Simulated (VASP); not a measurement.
# ScB3 (Pm-3m) in VASP: further runs

ScB3 is run at these levels: PBEsol; tasks: single point.

All numbers are computed with VASP 6.6.1; they aren't measurements. Logs are shortened: lines on timing, memory, paths and dates and some standing lists are left out, and cuts for length are marked.

**1. The cell of the first run**

The structure is cubic, space group Pm-3m (No. 221). The conventional cell has a = 3.290 Å, b = 3.290 Å, c = 3.290 Å, α = 90.00°, β = 90.00°, γ = 90.00°. Sc (site symmetry m-3m) has 12 B at 2.33 Å within 3.1 Å. Within 3.1 Å of B (site symmetry 4/mmm) lie 4 Sc at 2.33 Å and 8 B at 2.33 Å.

**2. Single point, PBEsol**

File INCAR:

```
SYSTEM = ScB3
PREC = Accurate ; ENCUT = 500
EDIFF = 1E-6 ; ISMEAR = -1
SIGMA = 0.1 ; LREAL = .False.
LASPH = .True. ; NELM = 120
ALGO = Normal ; ISIF = 2
LWAVE = .False. ; LCHARG = .False.
GGA = PS ; NBANDS = 18
GGA_COMPAT = .False.
```

File KPOINTS:

```
regular mesh
0
Gamma
  7 7 7
  0 0 0
```

File POSCAR:

```
ScB3
1.0
    3.2897453065      0.0000000000      0.0000000000
    0.0000000000      3.2897453065      0.0000000000
    0.0000000000      0.0000000000      3.2897453065
Sc B
1 3
Direct
    0.0000000000      0.0000000000      0.0000000000
    0.0000000000      0.5000000000      0.5000000000
    0.5000000000      0.0000000000      0.5000000000
    0.5000000000      0.5000000000      0.0000000000
```

Potentials or basis: VASP PAW PBE potentials, release 64 (Sc_sv, B).

On the command line:

```console
$ cat potpaw_PBE.64/Sc_sv/POTCAR potpaw_PBE.64/B/POTCAR > POTCAR
$ mpirun -np 1 vasp_std > vasp.out
```

OUTCAR:

```text
SYSTEM = ScB3
   PREC = Accurate
   ENCUT = 500
   EDIFF = 1E-6
   ISMEAR = -1
   LREAL = .False.
   LASPH = .True.
   NELM = 120
   ISIF = 2
   GGA = PS

 ion  position               nearest neighbor table
   1  0.000  0.000  0.000-   2 2.33   3 2.33   4 2.33   2 2.33   3 2.33   2 2.33   4 2.33   2 2.33
                             3 2.33   4 2.33   3 2.33   4 2.33
   2  0.000  0.500  0.500-   1 2.33   1 2.33   1 2.33   1 2.33
   3  0.500  0.000  0.500-   1 2.33   1 2.33   1 2.33   1 2.33
   4  0.500  0.500  0.000-   1 2.33   1 2.33   1 2.33   1 2.33

  LATTYP: Found a simple cubic cell.
 ALAT       =     3.2897453065

  Lattice vectors:

 A1 = (   3.2897453065,   0.0000000000,   0.0000000000)
 A2 = (   0.0000000000,   3.2897453065,   0.0000000000)
 A3 = (   0.0000000000,   0.0000000000,   3.2897453065)

Analysis of symmetry for initial positions (statically):
=====================================================================
 Subroutine PRICEL returns:
 Original cell was already a primitive cell.

 Routine SETGRP: Setting up the symmetry group for a
 simple cubic supercell.

 Subroutine GETGRP returns: Found 48 space group operations
 (whereof 48 operations were pure point group operations)
 out of a pool of 48 trial point group operations.

The static configuration has the point symmetry O_h .

Analysis of symmetry for dynamics (positions and initial velocities):
=====================================================================
 Subroutine PRICEL returns:
 Original cell was already a primitive cell.

 Routine SETGRP: Setting up the symmetry group for a
 simple cubic supercell.

 Subroutine GETGRP returns: Found 48 space group operations
 (whereof 48 operations were pure point group operations)
 out of a pool of 48 trial point group operations.

The dynamic configuration has the point symmetry O_h .

 Subroutine INISYM returns: Found 48 space group operations
 (whereof 48 operations are pure point group operations),
 and found     1 'primitive' translations

----------------------------------------------------------------------------------------

                                     Primitive cell

  volume of cell :      35.6030

  direct lattice vectors                    reciprocal lattice vectors
     3.289745306  0.000000000  0.000000000     0.303974900  0.000000000  0.000000000
     0.000000000  3.289745306  0.000000000     0.000000000  0.303974900  0.000000000
     0.000000000  0.000000000  3.289745306     0.000000000  0.000000000  0.303974900

  length of vectors
     3.289745306  3.289745306  3.289745306     0.303974900  0.303974900  0.303974900

  position of ions in fractional coordinates (direct lattice)
     0.000000000  0.000000000  0.000000000
     0.000000000  0.500000000  0.500000000
     0.500000000  0.000000000  0.500000000
     0.500000000  0.500000000  0.000000000

  ion indices of the primitive-cell ions
   primitive index   ion index
                 1           1
                 2           2
                 3           3
                 4           4

----------------------------------------------------------------------------------------

 KPOINTS: regular mesh

Automatic generation of k-mesh.
 Grid dimensions read from file:
 generate k-points for:    7    7    7

 Generating k-lattice:

  Cartesian coordinates                     Fractional coordinates (reciprocal lattice)
     0.043424986  0.000000000  0.000000000     0.142857143  0.000000000  0.000000000
     0.000000000  0.043424986  0.000000000     0.000000000  0.142857143  0.000000000
     0.000000000  0.000000000  0.043424986     0.000000000  0.000000000  0.142857143

  Length of vectors
     0.043424986  0.043424986  0.043424986

  Shift w.r.t. Gamma in fractional coordinates (k-lattice)
     0.000000000  0.000000000  0.000000000

 Subroutine IBZKPT returns following result:
 ===========================================

 Found     20 irreducible k-points:

 Following reciprocal coordinates:
            Coordinates               Weight
  0.000000  0.000000  0.000000      1.000000
  0.142857  0.000000  0.000000      6.000000
  0.285714  0.000000  0.000000      6.000000
  0.428571  0.000000  0.000000      6.000000
  0.142857  0.142857  0.000000     12.000000
  0.285714  0.142857  0.000000     24.000000
[... 12 lines left out ...]
  0.428571  0.428571  0.285714     24.000000
  0.428571  0.428571  0.428571      8.000000
   k-points           NKPTS =     20   k-points in BZ     NKDIM =     20   number of bands    NBANDS=     18
   number of dos      NEDOS =    301   number of ions     NIONS =      4
   total plane-waves  NPLWV =  13824
   dimension x,y,z NGX =    24 NGY =   24 NGZ =   24
   dimension x,y,z NGXF=    48 NGYF=   48 NGZF=   48
   ions per type =               1   3
   NGX,Y,Z   is equivalent  to a cutoff of  12.13, 12.13, 12.13 a.u.
   NGXF,Y,Z  is equivalent  to a cutoff of  24.26, 24.26, 24.26 a.u.
 SYSTEM =  ScB3
   PREC   = accura    normal or accurate (medium, high low for compatibility)
   ISTART =      0    job   : 0-new  1-cont  2-samecut
   ICHARG =      2    charge: 1-file 2-atom 10-const
   ISPIN  =      1    spin polarized calculation?
   LNONCOLLINEAR =      F non collinear calculations
   LSORBIT =      F    spin-orbit coupling
   LASPH  =      T    aspherical Exc in radial PAW
   ENCUT  =  500.0 eV  36.75 Ry    6.06 a.u.   6.00  6.00  6.00*2*pi/ulx,y,z
   NELM   =    120;   NELMIN=  2; NELMDL= -5     # of ELM steps
   EDIFF  = 0.1E-05   stopping-criterion for ELM
   LREAL  =      F    real-space projection
   EDIFFG = 0.1E-04   stopping-criterion for IOM
   NSW    =      0    number of steps for IOM
   IBRION =     -1    ionic relax: 0-MD 1-quasi-New 2-CG
   NFREE  =      0    steps in history (QN), initial steepest desc. (CG)
   ISIF   =      2    stress and relaxation
   ISYM   =      2    0-nonsym 1-usesym 2-fastsym
   POTIM  = 0.5000    time-step for ionic-motion
   TEBEG  =    0.0;   TEEND  =   0.0 temperature during run
   PSTRESS=    0.0 pullay stress
   NELECT =      20.0000    total number of electrons
   NUPDOWN=      -1.0000    fix difference up-down
   EMIN   =  10.00;   EMAX   =-10.00  energy-range for DOS
   EFERMI =   0.00;   METHOD = LEGACY
   ISMEAR =    -1;   SIGMA  =   0.10  broadening in eV -4-tet -1-fermi 0-gaus
   EFERMI_NEDOS =   21; number of points for ismear=-14 and -15
   IALGO  =     38    algorithm
   IMIX   =      4    mixing-type and parameters
     AMIX     =   0.40;   BMIX     =  1.00
     AMIX_MAG =   1.60;   BMIX_MAG =  1.00
  volume/ion in A,a.u.               =       8.90        60.07
  Fermi-wavevector in a.u.,A,eV,Ry     =   1.350794  2.552631 24.825806  1.824645
  Thomas-Fermi vector in A             =   2.478269
   LORBIT       =      0    0 simple, 1 ext, 2 COOP (PROOUT), +10 PAW based schemes
   GGA     = PS    functional components
   LHFCALC =     F    Hartree Fock is set to
   AEXX    =    0.0000 exact exchange contribution
   IVDW    =     0    specifies the selected vdW correction
   LEPSILON=     F    determine dielectric tensor
   LRPA    =     F    only Hartree local field effects (RPA)
 non-spin polarized calculation
  energy-cutoff  :      500.00
  volume of cell :       35.60
 maximum number of plane-waves:       917
 NGX is ok and might be reduce to    24
   NGX = 11   NGY = 11   NGZ = 11

 number of electron      19.9999995 magnetization

 Free energy of the ion-electron system (eV)
  ---------------------------------------------------
  ext. energy  EPLUGINS =         0.00000000
  ---------------------------------------------------
  free energy    TOTEN  =       -25.91943608 eV

  energy without entropy =      -25.89301885  energy(sigma->0) =      -25.90622747

 E-fermi :   6.7859     XC(G=0): -12.3828

 val. band max:        6.6856421844   @ k =   0.4286   0.4286   0.1429
 cond. band min:       6.7907711568   @ k =   0.2857   0.2857   0.0000
 fundamental gap:      0.1051289724
 Fermi energy:         6.7858921853

 k-point     1 :       0.0000    0.0000    0.0000
  band No.  band energies     occupation
      1     -39.9989      2.00000
      2     -18.8780      2.00000
      3     -18.8780      2.00000
      4     -18.8780      2.00000
      5      -5.8453      2.00000
      6       3.6630      2.00000
[... 10 lines left out ...]
     17      14.2627      0.00000
     18      14.4174      0.00000

 k-point     2 :       0.1429    0.0000    0.0000
  band No.  band energies     occupation
      1     -39.9936      2.00000
      2     -18.9515      2.00000
      3     -18.8688      2.00000
      4     -18.8688      2.00000
      5      -5.5570      2.00000
      6       2.0280      2.00000
[... 10 lines left out ...]
     17      14.3150      0.00000
     18      14.8976      0.00000

 k-point     3 :       0.2857    0.0000    0.0000
  band No.  band energies     occupation
      1     -39.9816      2.00000
      2     -19.1121      2.00000
      3     -18.8480      2.00000
      4     -18.8480      2.00000
      5      -4.7411      2.00000
      6       0.0652      2.00000
[... 10 lines left out ...]
     17      13.6016      0.00000
     18      14.8174      0.00000

 k-point     4 :       0.4286    0.0000    0.0000
  band No.  band energies     occupation
      1     -39.9719      2.00000
      2     -19.2368      2.00000
      3     -18.8312      2.00000
      4     -18.8312      2.00000
      5      -3.5314      2.00000
      6      -1.7437      2.00000
[... 291 lines left out ...]
      4     -19.0196      2.00000
      5      -2.2665      2.00000
      6       0.0304      2.00000
[... 10 lines left out ...]
     17      14.3645      0.00000
     18      15.2015      0.00000

 k-point    19 :       0.4286    0.4286    0.2857
  band No.  band energies     occupation
      1     -39.9278      2.00000
      2     -19.1425      2.00000
      3     -19.1405      2.00000
      4     -19.0065      2.00000
      5      -1.6569      2.00000
      6       0.6265      2.00000
[... 10 lines left out ...]
     17      15.2116      0.00000
     18      15.6395      0.00000

 k-point    20 :       0.4286    0.4286    0.4286
  band No.  band energies     occupation
      1     -39.9182      2.00000
      2     -19.1249      2.00000
      3     -19.1225      2.00000
      4     -19.1225      2.00000
      5      -0.7751      2.00000
      6       0.7494      2.00000
[... 10 lines left out ...]
     17      15.5967      0.00000
     18      16.0091      0.00000

------------------------ aborting loop because EDIFF is reached ----------------------------------------

  FORCE on cell =-STRESS in cart. coord.  units (eV):
  Direction    XX          YY          ZZ          XY          YZ          ZX
  --------------------------------------------------------------------------------------
  -------------------------------------------------------------------------------------
  Total        0.1253959      0.1253959      0.1253959      0.0000000      0.0000000     -0.0000000
  in kB        5.6429618      5.6429618      5.6429618      0.0000000      0.0000000     -0.0000000
  external PRESSURE =       5.6429618 kB  Pullay stress =       0.0000000 kB

 VOLUME and BASIS-vectors are now :
 -----------------------------------------------------------------------------
  energy-cutoff  :      500.00
  volume of cell :       35.60
      direct lattice vectors                 reciprocal lattice vectors
     3.289745306  0.000000000  0.000000000     0.303974900  0.000000000  0.000000000
     0.000000000  3.289745306  0.000000000     0.000000000  0.303974900  0.000000000
     0.000000000  0.000000000  3.289745306     0.000000000  0.000000000  0.303974900

 POSITION                                       TOTAL-FORCE (eV/Angst)
 -----------------------------------------------------------------------------------
      0.00000      0.00000      0.00000         0.000000      0.000000      0.000000
      0.00000      1.64487      1.64487         0.000000      0.000000      0.000000
      1.64487      0.00000      1.64487         0.000000      0.000000      0.000000
      1.64487      1.64487      0.00000         0.000000      0.000000      0.000000
 -----------------------------------------------------------------------------------
    total drift:                                0.000000      0.000000      0.000000

  FREE ENERGIE OF THE ION-ELECTRON SYSTEM (eV)
  ---------------------------------------------------
  free  energy   TOTEN  =       -25.9194360820 eV

  energy  without entropy=      -25.8930188506  energy(sigma->0) =      -25.90622747
```

Run time: 7.5 s. Hardware: 1 thread of Intel Xeon Platinum 8375C at 2.90GHz (Ice Lake), shared host; peak memory 0.14 GiB.

Results:

```
Free energy            : -25.9194 eV
Pressure               : 0.6 GPa
Band gap on the k mesh : zero (bands 10 and 11 overlap by 4.24 eV)
```

Caveat: the PAW data sets were made with another functional, which shifts forces and pressure a little.

**3. Single point, PBEsol**

File INCAR:

```
ALGO = Normal ; EDIFF = 1E-6
ENCUT = 500 ; GGA = PS
GGA_COMPAT = False ; ISIF = 2
ISMEAR = -1 ; LASPH = True
LCHARG = False ; LREAL = False
LWAVE = False ; NBANDS = 18
NELM = 120 ; PREC = Accurate
SIGMA = 0.1
```

File KPOINTS:

```
k-points
0
Gamma
  8 8 8
```

POSCAR is that of step 2.

Potentials or basis: VASP PAW PBE potentials, release 64 (Sc_sv, B).

On the command line:

```console
$ cat potpaw_PBE.64/Sc_sv/POTCAR potpaw_PBE.64/B/POTCAR > POTCAR
$ mpirun -np 1 vasp_std > vasp.out
```

Wall time 9 s (1 thread of Intel Xeon Platinum 8375C at 2.90GHz (Ice Lake), shared host); peak memory 0.14 GiB.

It converged, with:

```
Free energy            : -25.9031 eV
Pressure               : 0.6 GPa
Band gap on the k mesh : zero (bands 10 and 11 overlap by 4.61 eV)
```

Levels at points of the mesh, in eV from the Fermi level:
```csv
k point,band 6,band 7,band 8,band 9,band 10,band 11,band 12,band 13,band 14,band 15
"(0.00, 0.00, 0.00)",-3.32,-3.32,-2.75,-2.75,-2.75,3.73,3.73,3.73,4.17,4.17
"(0.50, 0.00, 0.00)",-9.28,-3.07,-3.07,-2.31,0.80,1.54,1.54,3.67,3.91,4.07
"(0.50, 0.50, 0.00)",-6.46,-6.46,-5.66,-1.22,-1.22,1.48,2.12,4.34,4.34,4.44
"(0.50, 0.50, 0.50)",-6.32,-6.32,-6.32,-3.37,-3.37,-3.37,5.45,5.45,7.90,7.90
```

Caveat: the PAW data sets were made with another functional, which shifts forces and pressure a little.

The gap in the log of VASP goes by the Fermi energy; the results here count the filled bands.